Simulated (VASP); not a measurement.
Calculation: PBEsol GGA, VASP's PBE PAW potentials (set 64) (plane waves; VASP).

A VASP calculation is set up with these files.

### POSCAR
```
ScC
1
    0.0000000000     2.6568000000     2.6568000000
    2.6568000000     0.0000000000     2.6568000000
    2.6568000000     2.6568000000     0.0000000000
Sc C
1 1
Direct
  0.0000000000   0.0000000000   0.0000000000
  0.5000000000   0.5000000000   0.5000000000
```

**KPOINTS**
```
Automatic mesh
0
Gamma
11 11 11
0 0 0
```

INCAR:
```
ALGO=Normal
EDIFF=1E-6
EDIFFG=-0.01
ENCUT=520
GGA=PS
IBRION=2
ISIF=3
ISMEAR=1
LASPH=T
LCHARG=F
LMAXMIX=4
LREAL=F
LWAVE=F
NELM=100
NSW=60
PREC=Accurate
SIGMA=0.1
SYSTEM=ScC
```

POTCAR, in this order: Sc_sv C (PBE.64 set). Program: vasp_std.

The resulting files:

File OSZICAR:
```
       N       E                     dE             d eps       ncg     rms          rms(c)
DAV:   1     0.112842121755E+03    0.11284E+03   -0.66935E+03  1232   0.128E+03
DAV:   2    -0.920978535202E+01   -0.12205E+03   -0.11922E+03  1265   0.401E+02
DAV:   3    -0.181162005611E+02   -0.89064E+01   -0.86489E+01  2171   0.973E+01
DAV:   4    -0.183477120901E+02   -0.23151E+00   -0.20955E+00  1847   0.110E+01
DAV:   5    -0.183531787883E+02   -0.54667E-02   -0.54332E-02  1741   0.160E+00    0.873E+00
DAV:   6    -0.151841177278E+02    0.31691E+01   -0.17527E+01  2101   0.382E+01    0.308E+00
DAV:   7    -0.150596119230E+02    0.12451E+00   -0.74937E-01  1953   0.720E+00    0.167E+00
DAV:   8    -0.150249126270E+02    0.34699E-01   -0.43171E-01  1896   0.560E+00    0.824E-01
DAV:   9    -0.150164146953E+02    0.84979E-02   -0.90924E-03  1609   0.706E-01    0.591E-01
DAV:  10    -0.150106837045E+02    0.57310E-02   -0.32666E-02  1760   0.114E+00    0.114E-01
DAV:  11    -0.150104802753E+02    0.20343E-03   -0.28559E-03  2088   0.858E-01    0.861E-02
DAV:  12    -0.150104988155E+02   -0.18540E-04   -0.13718E-04  2259   0.145E-01    0.589E-02
DAV:  13    -0.150104718680E+02    0.26948E-04   -0.60027E-04  2156   0.175E-01    0.268E-02
DAV:  14    -0.150104565691E+02    0.15299E-04   -0.58879E-05  2349   0.877E-02    0.133E-02
DAV:  15    -0.150104557633E+02    0.80576E-06   -0.83198E-07  1053   0.768E-03
   1 F= -.15010456E+02 E0= -.15010728E+02  d E =-.150105E+02
       N       E                     dE             d eps       ncg     rms          rms(c)
DAV:   1    -0.444223831411E+02   -0.29412E+02   -0.79795E+02  1232   0.483E+02    0.478E+01
DAV:   2    -0.207444151510E+02    0.23678E+02   -0.52820E+01  1377   0.144E+02    0.155E+01
DAV:   3    -0.165108657353E+02    0.42335E+01   -0.13995E+01  1810   0.673E+01    0.732E+00
DAV:   4    -0.165270679375E+02   -0.16202E-01   -0.19990E+00  2048   0.145E+01    0.216E+00
DAV:   5    -0.164116917987E+02    0.11538E+00   -0.23411E-01  2000   0.539E+00    0.136E+00
DAV:   6    -0.163870995769E+02    0.24592E-01   -0.16636E-01  2036   0.428E+00    0.206E-01
DAV:   7    -0.163865986877E+02    0.50089E-03   -0.31580E-03  2000   0.704E-01    0.793E-02
DAV:   8    -0.163865593496E+02    0.39338E-04   -0.28629E-04  1978   0.141E-01    0.483E-02
DAV:   9    -0.163865557826E+02    0.35671E-05   -0.15968E-05  1913   0.690E-02    0.883E-03
DAV:  10    -0.163865554543E+02    0.32828E-06   -0.64954E-07   830   0.109E-02
   2 F= -.16386555E+02 E0= -.16386173E+02  d E =-.137610E+01
       N       E                     dE             d eps       ncg     rms          rms(c)
DAV:   1    -0.182915561837E+02   -0.19050E+01   -0.57663E+01  1280   0.138E+02    0.119E+01
DAV:   2    -0.168523888460E+02    0.14392E+01   -0.50752E+00  1852   0.428E+01    0.324E+00
DAV:   3    -0.166502396849E+02    0.20215E+00   -0.49707E-01  1404   0.579E+00    0.128E+00
DAV:   4    -0.166261542884E+02    0.24085E-01   -0.12886E-01  1866   0.573E+00    0.717E-01
DAV:   5    -0.166250997247E+02    0.10546E-02   -0.11002E-02  2150   0.111E+00    0.328E-01
DAV:   6    -0.166245802470E+02    0.51948E-03   -0.28338E-03  1971   0.467E-01    0.239E-02
DAV:   7    -0.166245813531E+02   -0.11062E-05   -0.43193E-05  1804   0.814E-02    0.873E-03
DAV:   8    -0.166245811922E+02    0.16095E-06   -0.27272E-06  1609   0.148E-02
   3 F= -.16624581E+02 E0= -.16624625E+02  d E =-.161413E+01
       N       E                     dE             d eps       ncg     rms          rms(c)
DAV:   1    -0.166310498164E+02   -0.64685E-02   -0.23943E-01  1277   0.879E+00    0.763E-01
DAV:   2    -0.166249925362E+02    0.60573E-02   -0.15092E-02  1835   0.233E+00    0.222E-01
DAV:   3    -0.166240312643E+02    0.96127E-03   -0.22821E-03  1852   0.648E-01    0.689E-02
DAV:   4    -0.166239726159E+02    0.58648E-04   -0.17119E-04  1896   0.226E-01    0.507E-02
DAV:   5    -0.166239730543E+02   -0.43843E-06   -0.99617E-06  1438   0.409E-02
   4 F= -.16623973E+02 E0= -.16623994E+02  d E =-.161352E+01
       N       E                     dE             d eps       ncg     rms          rms(c)
DAV:   1    -0.166384121184E+02   -0.14440E-01   -0.47859E-01  1286   0.124E+01    0.107E+00
DAV:   2    -0.166262978992E+02    0.12114E-01   -0.31454E-02  1848   0.335E+00    0.307E-01
DAV:   3    -0.166244265240E+02    0.18714E-02   -0.44347E-03  1849   0.843E-01    0.967E-02
DAV:   4    -0.166242850417E+02    0.14148E-03   -0.39387E-04  1887   0.350E-01    0.702E-02
DAV:   5    -0.166242733025E+02    0.11739E-04   -0.21186E-05  1461   0.603E-02    0.192E-03
DAV:   6    -0.166242733213E+02   -0.18824E-07   -0.53763E-07   828   0.943E-03
   5 F= -.16624273E+02 E0= -.16624326E+02  d E =-.300267E-03
       N       E                     dE             d eps       ncg     rms          rms(c)
DAV:   1    -0.166270873390E+02   -0.28140E-02   -0.83579E-02  1277   0.518E+00    0.448E-01
DAV:   2    -0.166249687054E+02    0.21186E-02   -0.53078E-03  1843   0.138E+00    0.130E-01
DAV:   3    -0.166246345322E+02    0.33417E-03   -0.79552E-04  1852   0.377E-01    0.406E-02
DAV:   4    -0.166246142678E+02    0.20264E-04   -0.61022E-05  1879   0.136E-01    0.298E-02
DAV:   5    -0.166246152469E+02   -0.97905E-06   -0.35255E-06  1345   0.243E-02
   6 F= -.16624615E+02 E0= -.16624655E+02  d E =-.642193E-03
```

### OUTCAR
```
------------------------ aborting loop because EDIFF is reached ----------------------------------------
  FORCE on cell =-STRESS in cart. coord.  units (eV):
  Direction    XX          YY          ZZ          XY          YZ          ZX
  --------------------------------------------------------------------------------------
  Total       -0.0033375     -0.0033375     -0.0033375      0.0000000      0.0000000      0.0000000
  in kB       -0.2143988     -0.2143988     -0.2143988      0.0000000      0.0000000      0.0000000
  external PRESSURE =      -0.2143988 kB  Pullay stress =       0.0000000 kB
  volume of cell :       24.94
      direct lattice vectors                 reciprocal lattice vectors
     0.000000000  2.318963948  2.318963948    -0.215613529  0.215613529  0.215613529
     2.318963948 -0.000000000  2.318963948     0.215613529 -0.215613529  0.215613529
     2.318963948  2.318963948  0.000000000     0.215613529  0.215613529 -0.215613529
  FREE ENERGIE OF THE ION-ELECTRON SYSTEM (eV)
  ---------------------------------------------------
  free  energy   TOTEN  =       -16.6246152469 eV

  energy  without entropy=      -16.6247342292  energy(sigma->0) =      -16.62465491

 reached required accuracy - stopping structural energy minimisation
```
(Selected blocks of OUTCAR.)

CONTCAR:
```
ScC
   1.00000000000000
     0.0000000000000000    2.3189639480988360    2.3189639480988360
     2.3189639480988360   -0.0000000000000000    2.3189639480988360
     2.3189639480988360    2.3189639480988360    0.0000000000000000
  Sc              C
     1     1
Direct
     0.0000000000000000    0.0000000000000000    0.0000000000000000
     0.5000000000000000    0.5000000000000000    0.5000000000000000
```

Energy and stress use the plane-wave basis of the starting cell.

The structure was generated: ScC was put into the rock salt type (Fm-3m), which need not be its known phase. This run relaxes it. Symmetry was kept, so distortions that lower it aren't found. The electron count is odd and the run is not spin-polarised, which forces a metal.
